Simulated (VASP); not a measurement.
Level of theory: PBE GGA, VASP's PBE PAW potentials (set 64) (plane waves; VASP).

The input files of a VASP run:

File POSCAR:
```
TiO2
1.0
  5.1187400000   0.0000000000   0.0000000000
  0.0000000000   9.1399540000   0.0000000000
  0.0000000000   0.0000000000   5.4269110000
Ti O
8 16
direct
  0.1379100000   0.3710300000   0.4025800000
  0.8620900000   0.6289700000   0.5974200000
  0.3620900000   0.6289700000   0.9025800000
  0.6379100000   0.3710300000   0.0974200000
  0.6379100000   0.1289700000   0.5974200000
  0.3620900000   0.8710300000   0.4025800000
  0.8620900000   0.8710300000   0.0974200000
  0.1379100000   0.1289700000   0.9025800000
  0.4647100000   0.2697100000   0.3899900000
  0.5352900000   0.7302900000   0.6100100000
  0.0352900000   0.7302900000   0.8899900000
  0.9647100000   0.2697100000   0.1100100000
  0.9647100000   0.2302900000   0.6100100000
  0.0352900000   0.7697100000   0.3899900000
  0.5352900000   0.7697100000   0.1100100000
  0.4647100000   0.2302900000   0.8899900000
  0.8166300000   0.0104800000   0.8511900000
  0.1833700000   0.9895200000   0.1488100000
  0.6833700000   0.9895200000   0.3511900000
  0.3166300000   0.0104800000   0.6488100000
  0.3166300000   0.4895200000   0.1488100000
  0.6833700000   0.5104800000   0.8511900000
  0.1833700000   0.5104800000   0.6488100000
  0.8166300000   0.4895200000   0.3511900000
```

**KPOINTS**
```
Automatic mesh
0
Gamma
3 2 3
0 0 0
```

**INCAR**
```
LCHARG  =  .FALSE.
SIGMA  =  0.01
LREAL  =  Auto
LMAXMIX  =  4   # l cut-off of mixed one-centre charges
EDIFF  =  1E-6   # SCF stop (eV)
ISMEAR  =  0   # Gaussian
LASPH  =  .TRUE.
NELM  =  100
ENCUT  =  400   # plane-wave cut-off (eV)
ISIF  =  2   # forces and stress, cell fixed
GGA  =  PE   # PBE
SYSTEM  =  TiO2
PREC  =  Accurate
ALGO  =  Normal   # blocked Davidson
LWAVE  =  .FALSE.
```

POTCAR, in this order: Ti_sv O (PBE.64 set). Program: vasp_std.

The resulting files:

### OSZICAR
```
       N       E                     dE             d eps       ncg     rms          rms(c)
DAV:   1     0.292921593272E+04    0.29292E+04   -0.81070E+04  1840   0.169E+03
DAV:   2     0.389068096466E+03   -0.25401E+04   -0.24174E+04  1840   0.567E+02
DAV:   3    -0.227683432784E+03   -0.61675E+03   -0.59642E+03  2192   0.249E+02
DAV:   4    -0.279004445047E+03   -0.51321E+02   -0.51179E+02  2592   0.798E+01
DAV:   5    -0.282560056241E+03   -0.35556E+01   -0.35544E+01  2904   0.166E+01    0.664E+01
DAV:   6    -0.216281600247E+03    0.66278E+02   -0.43055E+02  2544   0.102E+02    0.251E+01
DAV:   7    -0.215604788482E+03    0.67681E+00   -0.65264E+01  2632   0.320E+01    0.159E+01
DAV:   8    -0.215753151432E+03   -0.14836E+00   -0.15612E+01  2518   0.190E+01    0.810E+00
DAV:   9    -0.215053866810E+03    0.69928E+00   -0.73845E+00  2544   0.125E+01    0.249E+00
DAV:  10    -0.215055197593E+03   -0.13308E-02   -0.63367E-01  2745   0.314E+00    0.624E-01
DAV:  11    -0.215049458286E+03    0.57393E-02   -0.62092E-02  2560   0.100E+00    0.216E-01
DAV:  12    -0.215049904330E+03   -0.44604E-03   -0.31875E-03  2483   0.257E-01    0.985E-02
DAV:  13    -0.215049876901E+03    0.27429E-04   -0.10936E-03  2728   0.125E-01    0.553E-02
DAV:  14    -0.215049879410E+03   -0.25085E-05   -0.22070E-04  2576   0.675E-02    0.362E-02
DAV:  15    -0.215049866008E+03    0.13402E-04   -0.13463E-04  2608   0.445E-02    0.105E-02
DAV:  16    -0.215049869866E+03   -0.38576E-05   -0.41811E-05  2656   0.279E-02    0.184E-02
DAV:  17    -0.215049866786E+03    0.30798E-05   -0.15088E-05  2360   0.206E-02    0.342E-03
DAV:  18    -0.215049866897E+03   -0.11083E-06   -0.10611E-06  1216   0.496E-03
   1 F= -.21504987E+03 E0= -.21504987E+03  d E =-.123652-150
```

### OUTCAR
```
------------------------ aborting loop because EDIFF is reached ----------------------------------------
  FORCE on cell =-STRESS in cart. coord.  units (eV):
  Direction    XX          YY          ZZ          XY          YZ          ZX
  --------------------------------------------------------------------------------------
  Total        3.8942607      3.6254544      3.4093270      0.0000000      0.0000000      0.0000000
  in kB       24.5739983     22.8777467     21.5139157      0.0000000      0.0000000      0.0000000
  external PRESSURE =      22.9885536 kB  Pullay stress =       0.0000000 kB
  volume of cell :      253.90
      direct lattice vectors                 reciprocal lattice vectors
     5.118740000  0.000000000  0.000000000     0.195360577  0.000000000  0.000000000
     0.000000000  9.139954000  0.000000000     0.000000000  0.109409741  0.000000000
     0.000000000  0.000000000  5.426911000     0.000000000  0.000000000  0.184266888
 POSITION                                       TOTAL-FORCE (eV/Angst)
 -----------------------------------------------------------------------------------
      0.70593      3.39120      2.18477         0.049679     -0.062345      0.051437
      4.41281      5.74876      3.24215        -0.049679      0.062345     -0.051437
      1.85344      5.74876      4.89822        -0.049679      0.062345      0.051437
      3.26530      3.39120      0.52869         0.049679     -0.062345     -0.051437
      3.26530      1.17878      3.24215         0.049679      0.062345     -0.051437
      1.85344      7.96117      2.18477        -0.049679     -0.062345      0.051437
      4.41281      7.96117      0.52869        -0.049679     -0.062345     -0.051437
      0.70593      1.17878      4.89822         0.049679      0.062345      0.051437
      2.37873      2.46514      2.11644         0.021534     -0.064572      0.037595
      2.74001      6.67482      3.31047        -0.021534      0.064572     -0.037595
      0.18064      6.67482      4.82990        -0.021534      0.064572      0.037595
      4.93810      2.46514      0.59701         0.021534     -0.064572     -0.037595
      4.93810      2.10484      3.31047         0.021534      0.064572     -0.037595
      0.18064      7.03511      2.11644        -0.021534     -0.064572      0.037595
      2.74001      7.03511      0.59701        -0.021534     -0.064572     -0.037595
      2.37873      2.10484      4.82990         0.021534      0.064572      0.037595
      4.18012      0.09579      4.61933        -0.157515     -0.114556     -0.066151
      0.93862      9.04417      0.80758         0.157515      0.114556      0.066151
      3.49799      9.04417      1.90588         0.157515      0.114556     -0.066151
      1.62075      0.09579      3.52103        -0.157515     -0.114556      0.066151
      1.62075      4.47419      0.80758        -0.157515      0.114556      0.066151
      3.49799      4.66576      4.61933         0.157515     -0.114556     -0.066151
      0.93862      4.66576      3.52103         0.157515     -0.114556      0.066151
      4.18012      4.47419      1.90588        -0.157515      0.114556     -0.066151
 -----------------------------------------------------------------------------------
    total drift:                               -0.000000      0.000000      0.000000
  FREE ENERGIE OF THE ION-ELECTRON SYSTEM (eV)
  ---------------------------------------------------
  free  energy   TOTEN  =      -215.0498668966 eV

  energy  without entropy=     -215.0498668966  energy(sigma->0) =     -215.04986690
```
(Selected blocks of OUTCAR.)

### OUTCAR
```
 val. band max:        4.2584597579   @ k =   0.0000   0.0000   0.0000

 cond. band min:       6.5884409550   @ k =   0.0000   0.0000   0.0000


 Fermi energy:         4.4426906292

 k-point     1 :       0.0000    0.0000    0.0000
  band No.  band energies     occupation
      1     -52.1697      2.00000
      2     -52.1593      2.00000
      3     -52.1449      2.00000
      4     -52.1348      2.00000
      5     -52.1337      2.00000
      6     -52.1335      2.00000
      7     -52.1137      2.00000
      8     -52.1132      2.00000
      9     -28.6521      2.00000
     10     -28.6124      2.00000
     11     -28.6071      2.00000
     12     -28.6067      2.00000
     13     -28.5781      2.00000
     14     -28.5335      2.00000
     15     -28.5203      2.00000
     16     -28.4724      2.00000
     17     -28.4495      2.00000
     18     -28.4307      2.00000
     19     -28.4306      2.00000
     20     -28.4191      2.00000
     21     -28.4071      2.00000
     22     -28.3957      2.00000
     23     -28.3914      2.00000
     24     -28.3520      2.00000
     25     -28.3415      2.00000
     26     -28.3377      2.00000
     27     -28.3287      2.00000
     28     -28.3024      2.00000
     29     -28.3003      2.00000
     30     -28.2989      2.00000
     31     -28.2958      2.00000
     32     -28.2874      2.00000
     33     -13.5942      2.00000
     34     -12.8694      2.00000
     35     -12.8578      2.00000
     36     -12.5363      2.00000
     37     -12.2986      2.00000
     38     -12.2359      2.00000
     39     -12.2268      2.00000
     40     -12.2143      2.00000
     41     -12.1218      2.00000
     42     -12.1083      2.00000
     43     -12.0275      2.00000
     44     -12.0252      2.00000
     45     -12.0199      2.00000
     46     -11.9399      2.00000
     47     -11.8180      2.00000
     48     -11.7370      2.00000
     49      -0.6598      2.00000
     50      -0.6564      2.00000
     51      -0.3096      2.00000
...
```

At this cut-off the stress carries a Pulay error, which pulls relaxed volumes low.

The structure is brookite TiO2 (Pbca), from a computed database's entry with the cell scaled. The cell was not relaxed at this level, and the positive pressure shows that it is compressed here.
